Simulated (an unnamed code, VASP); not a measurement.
## NbZn2 (Zn-Nb-Zn stack, (111) layers) in two plane-wave programs

Wanted: the spread between two codes on one cell, functional and k mesh. The cell is taken from a series of runs on this material, whose earlier steps may have relaxed, scaled, displaced or heated it; both programs get it as it stands.

Calculated with the unnamed code; plane waves, with VASP 6.6.1 beside it; PBEsol.

**1. Starting point**

The cell holds 3 atoms: 2 Zn and 1 Nb. Cell: a = 2.646 Å, b = 2.646 Å, c = 33.402 Å, α = 90.0°, β = 90.0°, γ = 120.0°. It derives from NbZn2. Vacuum lies along c.

As a file:

```xyz
3
Lattice="2.6455 0.0000 0.0000 -1.3227 2.2911 0.0000 0.0000 0.0000 33.4019" Properties=species:S:1:pos:R:3
Zn    2.6455    0.0000    5.3653
Zn    1.3228    0.7637   10.4357
Nb    0.0000    1.5274    7.9005
```

**2. VASP: zone-centre phonons, PBEsol**

Second derivatives magnify differences that forces hide, and they need a tight electronic threshold.

Lines of VASP's logs that name or quote its potential files are left out.

Input file INCAR:

```
SYSTEM = NbZn2
PREC = Accurate
ENCUT = 500
EDIFF = 1E-08
NELM = 120
ISMEAR = 1
SIGMA = 0.2
LREAL = .FALSE.
ALGO = Normal
GGA = PS
NBANDS = 24
LASPH = .TRUE.
LORBIT = 11
LWAVE = .FALSE.
LCHARG = .FALSE.
ISIF = 2
IBRION = 8
GGA_COMPAT = .FALSE.
NELMDL = -8
KPAR = 2
```

Input file POSCAR:

```
NbZn2
1.0
    2.6455013158     -0.0000025976      0.0000000000
   -1.3227484083      2.2910726441      0.0000000000
    0.0000000000      0.0000000000     33.4018855134
Zn Nb
2 1
Direct
    1.0000000000      0.0000000000      0.1606274400
    0.6666666666      0.3333333334      0.3124278908
    0.3333333333      0.6666666667      0.2365276654
```

Input file KPOINTS:

```
Automatic mesh
0
Gamma
8 8 1
0 0 0
```

The projector-augmented-wave data sets are Zn and Nb_sv (PBE family, release 64).

Started as:

```bash
> mpirun -np 2 vasp_std
```

Numbers of over 12 decimals in the logs are rounded to 6 here.

The program printed:

```text
[banner, memory and clock lines left out]
running    2 mpi-ranks, on    1 nodes
 distrk:  each k-point on    1 cores,    2 groups
 distr:  one band on    1 cores,    1 groups

 POSCAR found type information on POSCAR ZnNb
 POSCAR found :  2 types and       3 ions
|                                                                             |
|               ----> ADVICE to this user running VASP <----                  |
|                                                                             |
|     You enforced a specific xc type in the INCAR file but a different       |
|     [... a line on the potential file left out ...]
|     I HOPE YOU KNOW WHAT YOU ARE DOING!                                     |
|                                                                             |

 LDA part: xc-table for (Slater+PW92), standard interpolation
 POSCAR, INCAR and KPOINTS ok, starting setup
 FFT: planning ... GRIDC
 FFT: planning ... GRID_SOFT
 FFT: planning ... GRID
 WAVECAR not read
 entering main loop
       N       E                     dE             d eps       ncg     rms          rms(c)
DAV:   1     0.303129824363E+03    0.30313E+03   -0.17127E+04   496   0.136E+03
DAV:   2     0.125998995421E+02   -0.29053E+03   -0.28586E+03   608   0.386E+02
DAV:   3    -0.129905436991E+02   -0.25590E+02   -0.25046E+02   744   0.119E+02
DAV:   4    -0.143885200922E+02   -0.13980E+01   -0.13878E+01   688   0.223E+01
DAV:   5    -0.144623068370E+02   -0.73787E-01   -0.74091E-01   712   0.414E+00
DAV:   6    -0.144635764769E+02   -0.12696E-02   -0.12697E-02   656   0.593E-01
DAV:   7    -0.144636228723E+02   -0.46395E-04   -0.46386E-04   688   0.888E-02
DAV:   8    -0.144636234921E+02   -0.61976E-06   -0.61975E-06   688   0.125E-02    0.100E+01
DAV:   9    -0.139203228762E+02    0.54330E+00   -0.28330E+01   648   0.591E+01    0.703E+00
DAV:  10    -0.128394593022E+02    0.10809E+01   -0.58544E+00   616   0.203E+01    0.213E+00
DAV:  11    -0.128375701748E+02    0.18891E-02   -0.34192E-01   568   0.406E+00    0.920E-01
DAV:  12    -0.128420679881E+02   -0.44978E-02   -0.74649E-02   776   0.146E+00    0.354E-01
DAV:  13    -0.128381061030E+02    0.39619E-02   -0.31603E-02   640   0.122E+00    0.135E-01
DAV:  14    -0.128381474573E+02   -0.41354E-04   -0.15830E-03   600   0.308E-01    0.524E-02
[...]
DAV:  23    -0.128383717842E+02   -0.11712E-05   -0.15850E-07   408   0.121E-03    0.212E-04
DAV:  24    -0.128383721337E+02   -0.34954E-06   -0.36414E-09   408   0.456E-04    0.147E-04
DAV:  25    -0.128383726018E+02   -0.46808E-06   -0.26768E-08   400   0.616E-04    0.114E-04
DAV:  26    -0.128383726946E+02   -0.92757E-07   -0.12429E-08   416   0.225E-04    0.110E-04
DAV:  27    -0.128383727924E+02   -0.97790E-07   -0.53098E-09   392   0.284E-04    0.378E-05
DAV:  28    -0.128383728402E+02   -0.47845E-07   -0.16270E-09   424   0.126E-04    0.367E-05
DAV:  29    -0.128383728688E+02   -0.28617E-07   -0.36356E-10   392   0.957E-05    0.235E-05
DAV:  30    -0.128383728760E+02   -0.71159E-08    0.10453E-10   416   0.451E-05
   1 F= -.12838373E+02 E0= -.12836177E+02  d E =-.658834E-02
 Linear response reoptimize wavefunctions to high precision
DAV:   1    -0.128383728797E+02   -0.37153E-08    0.23082E-10   384   0.395E-05
DAV:   2    -0.128383728797E+02   -0.50932E-10    0.25100E-10   392   0.156E-05
 Linear response DOF=           4
 Linear response progress:
  Degree of freedom:   1/  4
       N       E                     dE             d eps       ncg     rms          rms(c)
RMM:   1    -0.200395942064E+00   -0.20040E+00   -0.75856E-03  2618   0.164E+00
RMM:   2    -0.200247907313E+00    0.14803E-03   -0.15902E-03  2674   0.261E-01    0.494E-02
RMM:   3    -0.199820956765E+00    0.42695E-03   -0.11583E-04  3118   0.630E-02    0.290E-02
RMM:   4    -0.199338272247E+00    0.48268E-03   -0.65038E-05  3085   0.448E-02    0.305E-03
RMM:   5    -0.199358642616E+00   -0.20370E-04   -0.84872E-06  3710   0.112E-02    0.180E-03
RMM:   6    -0.199357482000E+00    0.11606E-05   -0.20976E-06  4031   0.542E-03    0.456E-04
RMM:   7    -0.199356513124E+00    0.96888E-06   -0.72478E-07  4089   0.293E-03    0.266E-04
RMM:   8    -0.199356350947E+00    0.16218E-06   -0.28941E-07  4266   0.169E-03    0.145E-04
RMM:   9    -0.199356358630E+00   -0.76827E-08   -0.11741E-07  4381   0.104E-03    0.588E-05
RMM:  10    -0.199356171840E+00    0.18679E-06   -0.66317E-08  4333   0.681E-04    0.403E-05
RMM:  11    -0.199356170582E+00    0.12587E-08   -0.33564E-08  4489   0.470E-04    0.162E-05
 first order change of Fermi-energy   0.20856E-04
 force on displaced ion       1 direction 1 :  -0.611  -0.001  -0.001
 Linear response progress:
  Degree of freedom:   2/  4
       N       E                     dE             d eps       ncg     rms          rms(c)
RMM:   1    -0.237579599372E+00   -0.23758E+00   -0.83666E-03   851   0.202E+00
RMM:   2    -0.236866181581E+00    0.71342E-03   -0.43244E-03   833   0.410E-01    0.628E-02
RMM:   3    -0.236811362313E+00    0.54819E-04   -0.58669E-04   946   0.139E-01    0.369E-02
RMM:   4    -0.236818237544E+00   -0.68752E-05   -0.13305E-04  1088   0.547E-02    0.212E-02
RMM:   5    -0.236774358562E+00    0.43879E-04   -0.45929E-05  1011   0.391E-02    0.653E-03
RMM:   6    -0.236766911289E+00    0.74473E-05   -0.20847E-05  1120   0.201E-02    0.291E-03
RMM:   7    -0.236762607166E+00    0.43041E-05   -0.47217E-06  1220   0.993E-03    0.197E-03
RMM:   8    -0.236759938086E+00    0.26691E-05   -0.22079E-06  1182   0.583E-03    0.832E-04
RMM:   9    -0.236759247041E+00    0.69105E-06   -0.65345E-07  1211   0.363E-03    0.302E-04
RMM:  10    -0.236758527949E+00    0.71909E-06   -0.15964E-07  1216   0.219E-03    0.122E-04
RMM:  11    -0.236758186752E+00    0.34120E-06   -0.82650E-08  1237   0.140E-03    0.481E-05
RMM:  12    -0.236758250999E+00   -0.64248E-07   -0.67749E-08  1199   0.931E-04    0.421E-05
RMM:  13    -0.236758428874E+00   -0.17787E-06    0.49333E-08  1171   0.669E-04    0.147E-05
RMM:  14    -0.236758679163E+00   -0.25029E-06    0.11490E-07  1237   0.492E-04    0.117E-05
RMM:  15    -0.236758798387E+00   -0.11922E-06    0.31368E-08  1169   0.402E-04    0.156E-05
RMM:  16    -0.236758840141E+00   -0.41754E-07   -0.15352E-07  1235   0.318E-04    0.535E-06
RMM:  17    -0.236758829484E+00    0.10657E-07    0.89538E-08  1193   0.275E-04    0.264E-06
RMM:  18    -0.236758831193E+00   -0.17087E-08   -0.18847E-07  1219   0.244E-04    0.468E-06
RMM:  19    -0.236758826160E+00    0.50324E-08   -0.78274E-09  1121   0.231E-04    0.490E-06
 first order change of Fermi-energy  -0.72951E+00
 force on displaced ion       1 direction 3 :   0.000   0.000  -2.305
 Linear response progress:
  Degree of freedom:   3/  4
       N       E                     dE             d eps       ncg     rms          rms(c)
RMM:   1    -0.471825643345E+00   -0.47183E+00    0.64925E+00  1108   0.198E+01
RMM:   2    -0.360857768402E+00    0.11097E+00   -0.49070E-01  1766   0.355E+00    0.262E-01
RMM:   3    -0.360236780727E+00    0.62099E-03   -0.31126E-02  2262   0.929E-01    0.131E-01
RMM:   4    -0.360023925042E+00    0.21286E-03   -0.65678E-03  2519   0.331E-01    0.178E-02
RMM:   5    -0.360228800249E+00   -0.20488E-03   -0.15089E-03  2577   0.147E-01    0.180E-02
RMM:   6    -0.360275752108E+00   -0.46952E-04   -0.46089E-04  2567   0.740E-02    0.110E-02
RMM:   7    -0.360086012996E+00    0.18974E-03   -0.16217E-04  2400   0.451E-02    0.408E-03
RMM:   8    -0.360030741584E+00    0.55271E-04   -0.56448E-05  2342   0.239E-02    0.113E-03
RMM:   9    -0.360030199932E+00    0.54165E-06   -0.26054E-05  2464   0.141E-02    0.212E-03
RMM:  10    -0.360022959218E+00    0.72407E-05   -0.10669E-05  2681   0.829E-03    0.137E-03
RMM:  11    -0.360017548647E+00    0.54106E-05   -0.75561E-06  2580   0.546E-03    0.313E-04
RMM:  12    -0.360012549911E+00    0.49987E-05   -0.66169E-06  2523   0.365E-03    0.843E-04
RMM:  13    -0.360012999880E+00   -0.44997E-06   -0.46353E-06  2615   0.244E-03    0.171E-04
RMM:  14    -0.360014103227E+00   -0.11033E-05   -0.38616E-06  2675   0.169E-03    0.799E-05
RMM:  15    -0.360013840365E+00    0.26286E-06   -0.28870E-06  2679   0.126E-03    0.400E-05
RMM:  16    -0.360013880827E+00   -0.40462E-07   -0.21233E-06  2703   0.969E-04    0.359E-05
RMM:  17    -0.360013949952E+00   -0.69125E-07   -0.26026E-06  2634   0.798E-04    0.132E-05
RMM:  18    -0.360013876614E+00    0.73338E-07   -0.19655E-06  2727   0.672E-04    0.973E-06
RMM:  19    -0.360013887407E+00   -0.10793E-07   -0.12429E-06  2639   0.588E-04    0.954E-06
RMM:  20    -0.360013906190E+00   -0.18782E-07   -0.14386E-06  2560   0.523E-04    0.129E-05
RMM:  21    -0.360013938981E+00   -0.32791E-07   -0.11066E-06  2412   0.480E-04    0.232E-05
RMM:  22    -0.360013960651E+00   -0.21671E-07   -0.84475E-07  2402   0.443E-04    0.238E-05
RMM:  23    -0.360013958890E+00    0.17609E-08   -0.84430E-07  2394   0.418E-04    0.250E-05
RMM:  24    -0.360013952768E+00    0.61225E-08   -0.74186E-07  2316   0.395E-04    0.237E-05
 first order change of Fermi-energy   0.30056E-02
 force on displaced ion       3 direction 1 :  -1.454   0.000   0.000
 Linear response progress:
  Degree of freedom:   4/  4
       N       E                     dE             d eps       ncg     rms          rms(c)
RMM:   1    -0.898784870215E+00   -0.89878E+00    0.82087E+00   627   0.231E+01
RMM:   2    -0.819691715576E+00    0.79093E-01   -0.56829E-01   831   0.381E+00    0.227E-01
RMM:   3    -0.816377255526E+00    0.33145E-02   -0.30619E-02   918   0.112E+00    0.117E-01
RMM:   4    -0.817635526657E+00   -0.12583E-02   -0.72921E-03  1009   0.417E-01    0.388E-02
RMM:   5    -0.818110015582E+00   -0.47449E-03   -0.19921E-03   947   0.191E-01    0.282E-02
RMM:   6    -0.818009625173E+00    0.10039E-03   -0.67111E-04  1101   0.865E-02    0.232E-02
RMM:   7    -0.817769719083E+00    0.23991E-03   -0.26105E-04  1127   0.542E-02    0.966E-03
RMM:   8    -0.817567633581E+00    0.20209E-03   -0.98668E-05  1068   0.393E-02    0.982E-03
RMM:   9    -0.817612264261E+00   -0.44631E-04   -0.59697E-05  1136   0.208E-02    0.406E-03
RMM:  10    -0.817577771710E+00    0.34493E-04   -0.35239E-05  1138   0.135E-02    0.418E-03
RMM:  11    -0.817618716336E+00   -0.40945E-04   -0.26763E-05  1103   0.106E-02    0.344E-04
RMM:  12    -0.817619652940E+00   -0.93660E-06   -0.16501E-05  1156   0.709E-03    0.226E-04
RMM:  13    -0.817613950014E+00    0.57029E-05   -0.12294E-05  1161   0.559E-03    0.233E-04
RMM:  14    -0.817616623328E+00   -0.26733E-05   -0.84039E-06  1176   0.444E-03    0.128E-04
[...]
RMM:  19    -0.817615506838E+00   -0.19134E-06   -0.49168E-06  1168   0.207E-03    0.136E-05
RMM:  20    -0.817615602454E+00   -0.95617E-07   -0.62321E-06  1186   0.182E-03    0.166E-05
RMM:  21    -0.817615363676E+00    0.23878E-06    0.23976E-07  1184   0.162E-03    0.236E-05
RMM:  22    -0.817615422488E+00   -0.58812E-07   -0.46909E-06  1101   0.145E-03    0.264E-05
RMM:  23    -0.817615315050E+00    0.10744E-06    0.27167E-06  1122   0.130E-03    0.306E-05
RMM:  24    -0.817615523316E+00   -0.20827E-06   -0.31023E-06  1121   0.116E-03    0.318E-05
RMM:  25    -0.817615692799E+00   -0.16948E-06   -0.53291E-07  1148   0.107E-03    0.329E-05
RMM:  26    -0.817615796419E+00   -0.10362E-06   -0.36418E-06  1167   0.960E-04    0.348E-05
 first order change of Fermi-energy   0.39488E-02
 force on displaced ion       3 direction 3 :  -0.000  -0.000  -4.037
 Linear response finished
```

OUTCAR, selected parts (step 2):

```text
ion  position               nearest neighbor table
   1  0.000  0.000  0.161-   3 2.96   3 2.96   3 2.96
   2  0.667  0.333  0.312-   3 2.96   3 2.96   3 2.96
   3  0.333  0.667  0.237-   1 2.96   2 2.96   1 2.96   2 2.96   1 2.96   2 2.96

  LATTYP: Found a hexagonal cell.
 ALAT       =     2.6455013158
 C/A-ratio  =    12.6259190702

 Subroutine GETGRP returns: Found 12 space group operations
 (whereof  6 operations were pure point group operations)

The static configuration has the point symmetry C_3v.
 The point group associated with its full space group is D_3d.

 Found     10 irreducible k-points:

   k-points           NKPTS =     10   k-points in BZ     NKDIM =     10   number of bands    NBANDS=     24

   dimension x,y,z NGX =    20 NGY =   20 NGZ =  250
   dimension x,y,z NGXF=    40 NGYF=   40 NGZF=  500

   ENCUT  =  500.0 eV  36.75 Ry    6.06 a.u.   4.82  4.82 60.90*2*pi/ulx,y,z

   NELECT =      37.0000    total number of electrons

 k-points in reciprocal lattice and weights: Automatic mesh
   0.00000000  0.00000000  0.00000000       0.016
   0.12500000 -0.00000000  0.00000000       0.094
   0.25000000 -0.00000000  0.00000000       0.094
   0.37500000 -0.00000000  0.00000000       0.094
   0.50000000 -0.00000000  0.00000000       0.047
   0.12500000  0.12500000  0.00000000       0.094
   0.25000000  0.12500000  0.00000000       0.188
   0.37500000  0.12500000  0.00000000       0.188
   0.25000000  0.25000000  0.00000000       0.094
   0.37500000  0.25000000  0.00000000       0.094

 average (electrostatic) potential at core
       1 -41.6648       2 -41.6647       3 -90.5607

  Total       -0.1059193     -0.1059193      0.6050687     -0.0000000     -0.0000000      0.0000000
  in kB       -0.8382395     -0.8382395      4.7884801     -0.0000000     -0.0000000      0.0000000
  external PRESSURE =       1.0373337 kB  Pullay stress =       0.0000000 kB

  energy-cutoff  :      500.00
  volume of cell :      202.45
      direct lattice vectors                 reciprocal lattice vectors
     2.645501316 -0.000002598  0.000000000     0.378000404  0.218238140  0.000000000
    -1.322748408  2.291072644  0.000000000     0.000000429  0.436477023  0.000000000
     0.000000000  0.000000000 33.401885513     0.000000000  0.000000000  0.029938430

 POSITION                                       TOTAL-FORCE (eV/Angst)
 -----------------------------------------------------------------------------------
      0.00000      0.00000      5.36526         0.000000     -0.000000     -0.123418
      1.32275      0.76369     10.43568        -0.000000      0.000000      0.123418
      0.00000      1.52738      7.90047         0.000000      0.000000      0.000000
 -----------------------------------------------------------------------------------
    total drift:                                0.000002     -0.000003      0.000857

 Eigenvectors and eigenvalues of the dynamical matrix
 ----------------------------------------------------

   1 f  =    4.254036 THz    26.728896 2PiTHz  141.899364 cm-1    17.593271 meV
             X         Y         Z           dx          dy          dz
      0.000000  0.000000  5.365259     0.000000   -0.000000    0.454519
      1.322751  0.763689 10.435681     0.000000   -0.000000    0.454519
      0.000001  1.527381  7.900470    -0.000000    0.000000   -0.766045

   2 f  =    3.122449 THz    19.618924 2PiTHz  104.153681 cm-1    12.913405 meV
             X         Y         Z           dx          dy          dz
      0.000000  0.000000  5.365259     0.000000    0.000000    0.707107
      1.322751  0.763689 10.435681     0.000000   -0.000000   -0.707107
      0.000001  1.527381  7.900470    -0.000000   -0.000000    0.000000

   3 f  =    2.516094 THz    15.809087 2PiTHz   83.927874 cm-1    10.405725 meV
             X         Y         Z           dx          dy          dz
      0.000000  0.000000  5.365259    -0.037887   -0.443067    0.000000
      1.322751  0.763689 10.435681    -0.037887   -0.443067   -0.000000
      0.000001  1.527381  7.900470     0.066244    0.774677    0.000000

   4 f  =    2.516094 THz    15.809087 2PiTHz   83.927874 cm-1    10.405725 meV
             X         Y         Z           dx          dy          dz
      0.000000  0.000000  5.365259     0.443067   -0.037887   -0.000000
      1.322751  0.763689 10.435681     0.443067   -0.037887    0.000000
      0.000001  1.527381  7.900470    -0.774677    0.066244    0.000000

   5 f  =    1.437494 THz     9.032043 2PiTHz   47.949651 cm-1     5.944996 meV
             X         Y         Z           dx          dy          dz
      0.000000  0.000000  5.365259    -0.060240   -0.704536   -0.000000
      1.322751  0.763689 10.435681     0.060240    0.704536    0.000000
      0.000001  1.527381  7.900470    -0.000000    0.000000    0.000000

   6 f  =    1.437494 THz     9.032043 2PiTHz   47.949651 cm-1     5.944996 meV
             X         Y         Z           dx          dy          dz
      0.000000  0.000000  5.365259    -0.704536    0.060240   -0.000000
      1.322751  0.763689 10.435681     0.704536   -0.060240    0.000000
      0.000001  1.527381  7.900470    -0.000000   -0.000000   -0.000000

   7 f/i=    0.009396 THz     0.059040 2PiTHz    0.313431 cm-1     0.038861 meV
             X         Y         Z           dx          dy          dz
      0.000000  0.000000  5.365259    -0.000000   -0.000000   -0.541675
      1.322751  0.763689 10.435681    -0.000000   -0.000000   -0.541675
      0.000001  1.527381  7.900470    -0.000000   -0.000000   -0.642787

   8 f/i=    0.050909 THz     0.319870 2PiTHz    1.698137 cm-1     0.210542 meV
             X         Y         Z           dx          dy          dz
      0.000000  0.000000  5.365259     0.547870   -0.045768    0.000000
      1.322751  0.763689 10.435681     0.547870   -0.045768    0.000000
      0.000001  1.527381  7.900470     0.626695   -0.052353    0.000000

   9 f/i=    0.050909 THz     0.319870 2PiTHz    1.698137 cm-1     0.210542 meV
             X         Y         Z           dx          dy          dz
      0.000000  0.000000  5.365259     0.045768    0.547870   -0.000000
      1.322751  0.763689 10.435681     0.045768    0.547870   -0.000000
      0.000001  1.527381  7.900470     0.052353    0.626695   -0.000000

 ELASTIC MODULI CONTR FROM IONIC RELAXATION (kBar)
 Direction    XX          YY          ZZ          XY          YZ          ZX
 --------------------------------------------------------------------------------
 XX         -68.8349    -38.1408   -120.1569     -0.0000     37.9997      0.0001
 YY         -38.1408    -68.8349   -120.1569     -0.0000    -37.9997     -0.0001
 ZZ        -120.1569   -120.1569   -269.9245     -0.0000      0.0000     -0.0000
 XY          -0.0000     -0.0000     -0.0000    -15.3471     -0.0001     41.3483
 YZ          37.9997    -37.9997      0.0000     -0.0001    -94.0882     -0.0000
 ZX           0.0001     -0.0001     -0.0000     41.3483     -0.0000   -111.4009
 --------------------------------------------------------------------------------
```

(Part 1 of 2 ends here.)

[Lines on the potential files, build, host, timing and source positions are cut from VASP's logs without a mark.]

[Logs are printed without paths, hosts, clocks, repeated set-up lines and the standing remarks that a program may print on its own settings, such as how far it seeks lower states.]

[Hosts, paths, dates, database ids (printed as entryN), source tags and the programs' standing remarks are cut or masked in the printed files.]

[VASP runs that did not converge can be left out without a line of their own.]
